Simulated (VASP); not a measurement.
These are PBE GGA, VASP's PBE PAW potentials (set 64) (plane waves; VASP) values and carry that method's errors.

The input files of a VASP run:

INCAR:
```
SYSTEM = Ga36N35O
PREC = Normal
ENCUT = 400
EDIFF = 1E-5
NELM = 100
ALGO = Fast
LREAL = Auto
LASPH = .TRUE.
ISMEAR = 0
SIGMA = 0.05
GGA = PE
LMAXMIX = 4
LWAVE = .FALSE.
LCHARG = .FALSE.
NELMIN = 4
ISYM = 0
NELECT = 287.0
ISPIN = 2
NUPDOWN = 1
MAGMOM = 72*0.0139
LORBIT = 10
IBRION = 2
ISIF = 2
NSW = 60
EDIFFG = -0.03
```

**POSCAR**
```
Ga36N35O
1.0
  4.8683178927  -8.4321738171   0.0000000000
  4.8683178927   8.4321738171   0.0000000000
  0.0000000000   0.0000000000  10.5562839806
Ga N O
36 35 1
Direct
  0.2222220000   0.1111110000   0.2500000000
  0.1111110000   0.2222220000   0.0000000000
  0.2222220000   0.1111110000   0.7500000000
  0.1111110000   0.2222220000   0.5000000000
  0.2222220000   0.4444440000   0.2500000000
  0.1111110000   0.5555560000   0.0000000000
  0.2222220000   0.4444440000   0.7500000000
  0.1111110000   0.5555560000   0.5000000000
  0.2222220000   0.7777780000   0.2500000000
  0.1111110000   0.8888890000   0.0000000000
  0.2222220000   0.7777780000   0.7500000000
  0.1111110000   0.8888890000   0.5000000000
  0.5555560000   0.1111110000   0.2500000000
  0.4444440000   0.2222220000   0.0000000000
  0.5555560000   0.1111110000   0.7500000000
  0.4398540000   0.2203680000   0.5044820000
  0.5571430000   0.4459850000   0.2461240000
  0.4444440000   0.5555560000   0.0000000000
  0.5555560000   0.4444440000   0.7500000000
  0.4408870000   0.5486690000   0.4999970000
  0.5555560000   0.7777780000   0.2500000000
  0.4444440000   0.8888890000   0.0000000000
  0.5555560000   0.7777780000   0.7500000000
  0.4444440000   0.8888890000   0.5000000000
  0.8888890000   0.1111110000   0.2500000000
  0.7777780000   0.2222220000   0.0000000000
  0.8888890000   0.1111110000   0.7500000000
  0.7777780000   0.2222220000   0.5000000000
  0.8888890000   0.4444440000   0.2500000000
  0.7777780000   0.5555560000   0.0000000000
  0.8888890000   0.4444440000   0.7500000000
  0.7834170000   0.5577960000   0.5017320000
  0.8888890000   0.7777780000   0.2500000000
  0.7777780000   0.8888890000   0.0000000000
  0.8888890000   0.7777780000   0.7500000000
  0.7777780000   0.8888890000   0.5000000000
  0.2182470000   0.1085630000   0.4372870000
  0.1111110000   0.2222220000   0.1885000000
  0.2222220000   0.1111110000   0.9385000000
  0.1111110000   0.2222220000   0.6885000000
  0.2181940000   0.4424130000   0.4413840000
  0.1111110000   0.5555560000   0.1885000000
  0.2222220000   0.4444440000   0.9385000000
  0.1111110000   0.5555560000   0.6885000000
  0.2222220000   0.7777780000   0.4385000000
  0.1111110000   0.8888890000   0.1885000000
  0.2222220000   0.7777780000   0.9385000000
  0.1111110000   0.8888890000   0.6885000000
  0.5504540000   0.1084560000   0.4393280000
  0.4420400000   0.2202410000   0.1914730000
  0.5555560000   0.1111110000   0.9385000000
  0.4438350000   0.2176940000   0.6847170000
  0.4459240000   0.5541460000   0.1876730000
  0.5555560000   0.4444440000   0.9385000000
  0.4420270000   0.5538220000   0.6897780000
  0.5533160000   0.7744600000   0.4406690000
  0.4444440000   0.8888890000   0.1885000000
  0.5555560000   0.7777780000   0.9385000000
  0.4444440000   0.8888890000   0.6885000000
  0.8888890000   0.1111110000   0.4385000000
  0.7777780000   0.2222220000   0.1885000000
  0.8888890000   0.1111110000   0.9385000000
  0.7777780000   0.2222220000   0.6885000000
  0.8917550000   0.4504960000   0.4378200000
  0.7795290000   0.5531190000   0.1930920000
  0.8888890000   0.4444440000   0.9385000000
  0.7794330000   0.5603620000   0.6876710000
  0.8907020000   0.7818900000   0.4348710000
  0.7777780000   0.8888890000   0.1885000000
  0.8888890000   0.7777780000   0.9385000000
  0.7777780000   0.8888890000   0.6885000000
  0.5580270000   0.4449200000   0.4424060000
```

### KPOINTS
```
Automatic mesh
0
Gamma
1 1 1
0 0 0
```

POTCAR, in this order: Ga N O (PBE.64 set). Program: vasp_gam.

The run wrote:

### OSZICAR
```
...
DAV:   2    -0.273073112275E+03   -0.22664E+04   -0.21544E+04   910   0.291E+02
DAV:   3    -0.501271124312E+03   -0.22820E+03   -0.22484E+03   864   0.979E+01
DAV:   4    -0.508550875330E+03   -0.72798E+01   -0.72272E+01   928   0.179E+01
DAV:   5    -0.508770915212E+03   -0.22004E+00   -0.21974E+00   928   0.278E+00    0.529E+01
RMM:   6    -0.435468308734E+03    0.73303E+02   -0.31019E+02   724   0.298E+01    0.214E+01
RMM:   7    -0.438960159558E+03   -0.34919E+01   -0.63237E+01   724   0.138E+01    0.124E+01
RMM:   8    -0.438084112044E+03    0.87605E+00   -0.44829E+00   724   0.450E+00    0.299E+00
RMM:   9    -0.438157743405E+03   -0.73631E-01   -0.92111E-01   741   0.182E+00    0.139E+00
RMM:  10    -0.438164040041E+03   -0.62966E-02   -0.40127E-01   815   0.932E-01    0.772E-01
RMM:  11    -0.438170364740E+03   -0.63247E-02   -0.51708E-02   815   0.361E-01    0.535E-01
RMM:  12    -0.438177725293E+03   -0.73606E-02   -0.23989E-02   724   0.301E-01    0.326E-01
RMM:  13    -0.438174680584E+03    0.30447E-02   -0.75366E-03   724   0.170E-01    0.958E-02
RMM:  14    -0.438174844518E+03   -0.16393E-03   -0.50671E-03   724   0.121E-01    0.668E-02
RMM:  15    -0.438174781509E+03    0.63009E-04   -0.53219E-04   733   0.503E-02    0.278E-02
RMM:  16    -0.438174826669E+03   -0.45160E-04   -0.61771E-04   722   0.447E-02    0.316E-02
RMM:  17    -0.438174802647E+03    0.24023E-04   -0.88720E-05   684   0.191E-02    0.178E-02
RMM:  18    -0.438174796570E+03    0.60770E-05   -0.88045E-05   677   0.157E-02
   1 F= -.43817480E+03 E0= -.43815814E+03  d E =-.438175E+03  mag=     1.0000
       N       E                     dE             d eps       ncg     rms          rms(c)
DAV:   1    -0.438399290243E+03   -0.22449E+00   -0.11474E+02   776   0.268E+01    0.254E+00
RMM:   2    -0.438544665952E+03   -0.14538E+00   -0.25734E+00   724   0.347E+00    0.120E+00
RMM:   3    -0.438532247394E+03    0.12419E-01   -0.34414E-01   748   0.124E+00    0.799E-01
RMM:   4    -0.438519303665E+03    0.12944E-01   -0.10345E-01   727   0.619E-01    0.307E-01
RMM:   5    -0.438521693317E+03   -0.23897E-02   -0.35142E-02   839   0.310E-01    0.155E-01
RMM:   6    -0.438521668216E+03    0.25101E-04   -0.31896E-03   727   0.120E-01    0.965E-02
RMM:   7    -0.438521770623E+03   -0.10241E-03   -0.11872E-03   772   0.665E-02    0.347E-02
RMM:   8    -0.438521770172E+03    0.45099E-06   -0.22515E-04   773   0.299E-02    0.184E-02
RMM:   9    -0.438521777935E+03   -0.77629E-05   -0.10350E-04   723   0.173E-02    0.114E-02
RMM:  10    -0.438521777202E+03    0.73284E-06   -0.13951E-05   437   0.782E-03
   2 F= -.43852178E+03 E0= -.43850654E+03  d E =-.346981E+00  mag=     1.0000
       N       E                     dE             d eps       ncg     rms          rms(c)
DAV:   1    -0.438591413932E+03   -0.69636E-01   -0.10694E+01   792   0.828E+00    0.737E-01
RMM:   2    -0.438604282279E+03   -0.12868E-01   -0.24046E-01   724   0.106E+00    0.368E-01
RMM:   3    -0.438603081515E+03    0.12008E-02   -0.31485E-02   756   0.363E-01    0.245E-01
RMM:   4    -0.438601573510E+03    0.15080E-02   -0.10983E-02   725   0.199E-01    0.772E-02
RMM:   5    -0.438601783021E+03   -0.20951E-03   -0.31169E-03   844   0.915E-02    0.458E-02
RMM:   6    -0.438601776003E+03    0.70181E-05   -0.24741E-04   718   0.341E-02    0.284E-02
RMM:   7    -0.438601779116E+03   -0.31138E-05   -0.10257E-04   709   0.196E-02    0.892E-03
RMM:   8    -0.438601780809E+03   -0.16927E-05   -0.18587E-05   445   0.901E-03
   3 F= -.43860178E+03 E0= -.43858623E+03  d E =-.426984E+00  mag=     1.0000
       N       E                     dE             d eps       ncg     rms          rms(c)
DAV:   1    -0.438629794993E+03   -0.28016E-01   -0.98327E+00   792   0.799E+00    0.629E-01
RMM:   2    -0.438645312856E+03   -0.15518E-01   -0.20200E-01   724   0.960E-01    0.280E-01
RMM:   3    -0.438645715070E+03   -0.40221E-03   -0.25093E-02   760   0.338E-01    0.199E-01
RMM:   4    -0.438644868631E+03    0.84644E-03   -0.58363E-03   724   0.162E-01    0.619E-02
RMM:   5    -0.438644952227E+03   -0.83595E-04   -0.13773E-03   825   0.722E-02    0.334E-02
RMM:   6    -0.438644961726E+03   -0.94992E-05   -0.23065E-04   743   0.306E-02    0.185E-02
RMM:   7    -0.438644964333E+03   -0.26072E-05   -0.40659E-05   545   0.138E-02
   4 F= -.43864496E+03 E0= -.43862966E+03  d E =-.431835E-01  mag=     1.0000
       N       E                     dE             d eps       ncg     rms          rms(c)
DAV:   1    -0.438645006318E+03   -0.44592E-04   -0.12415E-02   840   0.283E-01    0.233E-02
RMM:   2    -0.438645027958E+03   -0.21640E-04   -0.26791E-04   720   0.347E-02    0.991E-03
RMM:   3    -0.438645029734E+03   -0.17761E-05   -0.37054E-05   512   0.128E-02    0.706E-03
RMM:   4    -0.438645029190E+03    0.54390E-06   -0.72363E-06   434   0.583E-03
   5 F= -.43864503E+03 E0= -.43862973E+03  d E =-.432484E-01  mag=     1.0000
       N       E                     dE             d eps       ncg     rms          rms(c)
DAV:   1    -0.438651042408E+03   -0.60127E-02   -0.13806E+00   734   0.292E+00    0.234E-01
RMM:   2    -0.438653497041E+03   -0.24546E-02   -0.30225E-02   724   0.359E-01    0.101E-01
RMM:   3    -0.438653607509E+03   -0.11047E-03   -0.35639E-03   790   0.126E-01    0.712E-02
RMM:   4    -0.438653508150E+03    0.99359E-04   -0.64789E-04   725   0.553E-02    0.233E-02
RMM:   5    -0.438653514327E+03   -0.61778E-05   -0.14777E-04   760   0.247E-02    0.126E-02
RMM:   6    -0.438653514966E+03   -0.63881E-06   -0.38714E-05   530   0.117E-02
   6 F= -.43865351E+03 E0= -.43863822E+03  d E =-.848578E-02  mag=     1.0000
       N       E                     dE             d eps       ncg     rms          rms(c)
DAV:   1    -0.438653817387E+03   -0.30306E-03   -0.16977E-01   824   0.102E+00    0.827E-02
RMM:   2    -0.438654124288E+03   -0.30690E-03   -0.37239E-03   724   0.126E-01    0.360E-02
RMM:   3    -0.438654139837E+03   -0.15549E-04   -0.44531E-04   791   0.445E-02    0.252E-02
RMM:   4    -0.438654128596E+03    0.11241E-04   -0.80186E-05   691   0.196E-02    0.839E-03
RMM:   5    -0.438654129307E+03   -0.71037E-06   -0.15949E-05   446   0.863E-03
   7 F= -.43865413E+03 E0= -.43863883E+03  d E =-.910012E-02  mag=     1.0000
       N       E                     dE             d eps       ncg     rms          rms(c)
DAV:   1    -0.438656018310E+03   -0.18897E-02   -0.67631E-01   724   0.211E+00    0.146E-01
RMM:   2    -0.438656996269E+03   -0.97796E-03   -0.12506E-02   724   0.244E-01    0.638E-02
RMM:   3    -0.438657056820E+03   -0.60551E-04   -0.16845E-03   783   0.885E-02    0.479E-02
RMM:   4    -0.438657006003E+03    0.50817E-04   -0.30695E-04   726   0.387E-02    0.152E-02
RMM:   5    -0.438657009479E+03   -0.34756E-05   -0.73567E-05   684   0.179E-02
   8 F= -.43865701E+03 E0= -.43864163E+03  d E =-.288017E-02  mag=     1.0000
       N       E                     dE             d eps       ncg     rms          rms(c)
DAV:   1    -0.438657079626E+03   -0.73623E-04   -0.41398E-02   840   0.523E-01    0.374E-02
RMM:   2    -0.438657145093E+03   -0.65467E-04   -0.80950E-04   724   0.624E-02    0.172E-02
RMM:   3    -0.438657150031E+03   -0.49379E-05   -0.11361E-04   686   0.229E-02    0.129E-02
RMM:   4    -0.438657147085E+03    0.29455E-05   -0.21427E-05   450   0.103E-02
   9 F= -.43865715E+03 E0= -.43864174E+03  d E =-.301778E-02  mag=     1.0000
       N       E                     dE             d eps       ncg     rms          rms(c)
DAV:   1    -0.438658007006E+03   -0.85698E-03   -0.38037E-01   734   0.159E+00    0.106E-01
RMM:   2    -0.438658525278E+03   -0.51827E-03   -0.65027E-03   724   0.177E-01    0.466E-02
RMM:   3    -0.438658587346E+03   -0.62068E-04   -0.11071E-03   801   0.669E-02    0.361E-02
RMM:   4    -0.438658557384E+03    0.29962E-04   -0.17001E-04   728   0.294E-02    0.109E-02
RMM:   5    -0.438658558266E+03   -0.88190E-06   -0.37377E-05   509   0.134E-02
  10 F= -.43865856E+03 E0= -.43864313E+03  d E =-.141118E-02  mag=     1.0000
```

### OUTCAR
```
------------------------ aborting loop because EDIFF is reached ----------------------------------------
  FORCE on cell =-STRESS in cart. coord.  units (eV):
  Direction    XX          YY          ZZ          XY          YZ          ZX
  --------------------------------------------------------------------------------------
  Total      -26.5388945    -26.1471420    -34.2214016      0.0111203     -0.0034052      0.0107283
  in kB      -49.0607147    -48.3365075    -63.2628620      0.0205574     -0.0062950      0.0198327
  external PRESSURE =     -53.5533614 kB  Pullay stress =       0.0000000 kB
  volume of cell :      866.68
      direct lattice vectors                 reciprocal lattice vectors
     4.868317893 -8.432173817  0.000000000     0.102704879 -0.059296690  0.000000000
     4.868317893  8.432173817  0.000000000     0.102704879  0.059296690  0.000000000
     0.000000000  0.000000000 10.556283981     0.000000000  0.000000000  0.094730305
  FREE ENERGIE OF THE ION-ELECTRON SYSTEM (eV)
  ---------------------------------------------------
  free  energy   TOTEN  =      -438.6585582664 eV

  energy  without entropy=     -438.6277072071  energy(sigma->0) =     -438.64313274

 total charge

# of ion       s       p       d       tot
------------------------------------------
    1        0.982   1.337   0.355   2.675
    2        0.983   1.334   0.352   2.669
    3        0.982   1.332   0.351   2.665
    4        0.982   1.336   0.355   2.674
    5        0.982   1.336   0.354   2.673
    6        0.983   1.334   0.352   2.669
    7        0.982   1.332   0.351   2.666
    8        0.981   1.327   0.349   2.658
    9        0.982   1.334   0.353   2.670
   10        0.982   1.334   0.352   2.669
   11        0.982   1.332   0.351   2.665
   12        0.981   1.326   0.349   2.656
   13        0.983   1.338   0.355   2.676
   14        0.982   1.330   0.351   2.664
   15        0.983   1.333   0.352   2.667
   16        0.985   1.277   0.347   2.609
   17        0.983   1.290   0.352   2.625
   18        0.982   1.331   0.351   2.664
   19        0.982   1.338   0.356   2.676
   20        0.985   1.277   0.347   2.609
   21        0.983   1.338   0.355   2.675
   22        0.983   1.334   0.352   2.669
   23        0.982   1.332   0.352   2.666
   24        0.981   1.328   0.350   2.659
   25        0.983   1.337   0.354   2.674
   26        0.983   1.335   0.353   2.670
   27        0.983   1.338   0.354   2.675
   28        0.982   1.337   0.355   2.674
   29        0.982   1.338   0.355   2.676
   30        0.982   1.330   0.351   2.664
   31        0.982   1.332   0.351   2.666
   32        0.985   1.276   0.346   2.608
   33        0.982   1.337   0.355   2.675
   34        0.983   1.335   0.352   2.670
   35        0.983   1.332   0.352   2.666
   36        0.982   1.337   0.355   2.675
   37        1.231   2.443   0.000   3.674
   38        1.230   2.443   0.000   3.673
   39        1.230   2.441   0.000   3.671
   40        1.230   2.442   0.000   3.673
   41        1.231   2.443   0.000   3.674
   42        1.230   2.443   0.000   3.673
   43        1.230   2.441   0.000   3.672
   44        1.230   2.441   0.000   3.671
   45        1.230   2.442   0.000   3.672
   46        1.230   2.443   0.000   3.673
   47        1.231   2.440   0.000   3.671
   48        1.230   2.440   0.000   3.670
   49        1.231   2.444   0.000   3.674
   50        1.230   2.444   0.000   3.674
   51        1.230   2.441   0.000   3.671
   52        1.230   2.442   0.000   3.672
   53        1.230   2.444   0.000   3.674
   54        1.230   2.442   0.000   3.672
   55        1.230   2.442   0.000   3.672
   56        1.231   2.443   0.000   3.674
   57        1.230   2.444   0.000   3.673
   58        1.230   2.441   0.000   3.671
   59        1.230   2.441   0.000   3.671
   60        1.229   2.446   0.000   3.674
   61        1.230   2.444   0.000   3.674
   62        1.231   2.441   0.000   3.672
   63        1.230   2.442   0.000   3.673
   64        1.231   2.443   0.000   3.674
   65        1.230   2.444   0.000   3.674
   66        1.230   2.441   0.000   3.671
   67        1.230   2.442   0.000   3.672
   68        1.231   2.443   0.000   3.674
   69        1.230   2.443   0.000   3.673
   70        1.230   2.441   0.000   3.671
   71        1.230   2.442   0.000   3.673
   72        1.578   3.455   0.000   5.033
--------------------------------------------------
tot         80.008 136.742  12.681 229.432

 magnetization (x)

# of ion       s       p       d       tot
------------------------------------------
    1       -0.001   0.000   0.004   0.003
    2       -0.002   0.000   0.005   0.004
    3       -0.001  -0.001   0.004   0.002
    4       -0.001  -0.000   0.003   0.001
    5       -0.001   0.000   0.004   0.003
    6       -0.002  -0.000   0.005   0.003
    7       -0.001  -0.001   0.004   0.002
    8       -0.001  -0.001   0.002   0.001
    9       -0.001   0.001   0.004   0.003
...
```
(Selected blocks of OUTCAR.)

**CONTCAR**
```
Ga36N35O
   1.00000000000000
     4.8683178927000004   -8.4321738171000007    0.0000000000000000
     4.8683178927000004    8.4321738171000007    0.0000000000000000
     0.0000000000000000    0.0000000000000000   10.5562839805999999
  Ga              N               O
    36    35     1
Direct
     0.2210306568271435    0.1106428464748348    0.2496841506130624
     0.1108212305243551    0.2220611885719562    0.0001007449510525
     0.2216027741550319    0.1109058807846742    0.7507237021393768
     0.1091944400509328    0.2212141200234702    0.5009784107905180
     0.2214162431388186    0.4435419335175235    0.2498010112196469
     0.1113163521748173    0.5556745983465754    0.0002681908494989
     0.2212225607997390    0.4435835457716537    0.7507056483858667
     0.1111391611863493    0.5554990670052978    0.5003726657828048
     0.2222853873337438    0.7776507381353086    0.2503055449457670
     0.1112053492892465    0.8888160479501811    0.0000697605632192
     0.2222790541509643    0.7777781975929698    0.7504025920746503
     0.1110877481699351    0.8888390657312839    0.5002032455128769
     0.5559104066755828    0.1104060393542092    0.2498342948964614
     0.4443649661160811    0.2217904124272389    0.0002285623146301
     0.5558728510846476    0.1106342351393629    0.7506174062586146
     0.4393825592497838    0.2126524328876668    0.5024722146759237
     0.5557509658907844    0.4441178288920807    0.2427559827736085
     0.4442451714990562    0.5555269466862254    0.0000390285341914
     0.5556043248945761    0.4441641611769420    0.7513011926867206
     0.4396454288351817    0.5590346836834036    0.5026631216196222
     0.5558537215361224    0.7780705001463365    0.2498648502957650
     0.4444607406064775    0.8888137352839738    0.0003530679616594
     0.5557565984275645    0.7779793637376516    0.7506427548965958
     0.4440712787489108    0.8883283052558245    0.5003331150602544
     0.8883880703087341    0.1108732362787607    0.2500216892453740
     0.7777442945399483    0.2221690289773917    0.0003859887730126
     0.8884169917721636    0.1110464453650496    0.7506218196083642
     0.7777476219137325    0.2220530118715446    0.5008265518924992
     0.8896180305691078    0.4439878709363999    0.2497385019089300
     0.7781216229927418    0.5556798394782902    0.0001133341923279
     0.8890885253815417    0.4441979781531618    0.7506829100535151
     0.7868660008625035    0.5603713043690184    0.5024701275518472
     0.8893109186437858    0.7786365869304898    0.2495628835115932
     0.7777102952081498    0.8889575645211788    0.0002167507548668
     0.8889881951079354    0.7786241890429711    0.7507137525118175
     0.7776183837650724    0.8894299998691433    0.5008139639282437
     0.2221107867480601    0.1121264939258152    0.4380217558750191
     0.1105746056975270    0.2218416473519022    0.1881743856956941
     0.2225295980512238    0.1112879729690361    0.9386387971030209
     0.1105861977730732    0.2218025589568874    0.6887268894889236
     0.2222021625734433    0.4432184596527890    0.4382077774796824
     0.1114453916136214    0.5555339395447346    0.1884056157717839
     0.2224241672762890    0.4444917013115920    0.9385815161996502
     0.1110164352369910    0.5553785957808514    0.6883455364187069
     0.2220530716716965    0.7776128038619570    0.4384804522726062
     0.1112099825230434    0.8887875471651165    0.1882633707238659
     0.2223601440401893    0.7777976826161956    0.9383653644383186
     0.1109653027532148    0.8889248662563140    0.6882991275584819
     0.5556378157374438    0.1115576098794308    0.4381215298696349
     0.4443999527807418    0.2220840343083388    0.1899302162478446
     0.5554249833617901    0.1110665992376672    0.9384916705280875
     0.4448225467200176    0.2228329461723838    0.6881153204405814
     0.4446180938319281    0.5550567978594566    0.1897229781907337
     0.5556370992969045    0.4442890921236061    0.9392394959102480
     0.4445868626411070    0.5545262811792990    0.6882306168427617
     0.5556080533324906    0.7765788667132804    0.4381696135783643
     0.4444819075050304    0.8885634660258034    0.1884780773259893
     0.5552972272885587    0.7773074173968207    0.9385089601393027
     0.4445896952374881    0.8886748822403366    0.6882770764860529
     0.8879005417581499    0.1107953431713278    0.4381381664380263
     0.7776603365652592    0.2222160725291489    0.1883192381707757
     0.8886424079723422    0.1110597435664680    0.9383790390390246
     0.7776218827278871    0.2224416469483416    0.6886057008318844
     0.8879635340163107    0.4439904542554617    0.4380396125760239
     0.7778282399069760    0.5554012729885730    0.1898369348661025
     0.8888747862541413    0.4445910907978502    0.9385868897170571
     0.7769325493745162    0.5553702387643463    0.6880732510949545
     0.8878306619570911    0.7776359264907442    0.4379551551994445
     0.7775999000425332    0.8887460677578655    0.1882159229909960
     0.8887526424013398    0.7776064407999281    0.9385825838586341
     0.7775431429152520    0.8888614929447961    0.6885515266574715
     0.5554683679850690    0.4440330160854777    0.4380343002394173
```

At this cut-off the stress carries a Pulay error, which pulls relaxed volumes low. The cell is charged, with a uniform compensating background, and no correction for this is applied: the total energy and the pressure hold a spurious part that depends on the charge and the cell size, so the large negative pressure is no measure of real strain around the defect. The supercell is sampled at Γ alone, which is coarse: total energies, pressure and levels can be off, energies of defects by several tenths of an eV.

The cell is a supercell with a defect, built from GaN (wurtzite): O_N, charge +2. O_N is a single donor, so the second electron comes out of the host's valence band: the unpaired spin is spread thinly over the nitrogen atoms, with almost none on the oxygen. This is O_N⁺ plus a delocalised hole, not a true +2 state of the defect. The cell was held fixed while the atoms relaxed.
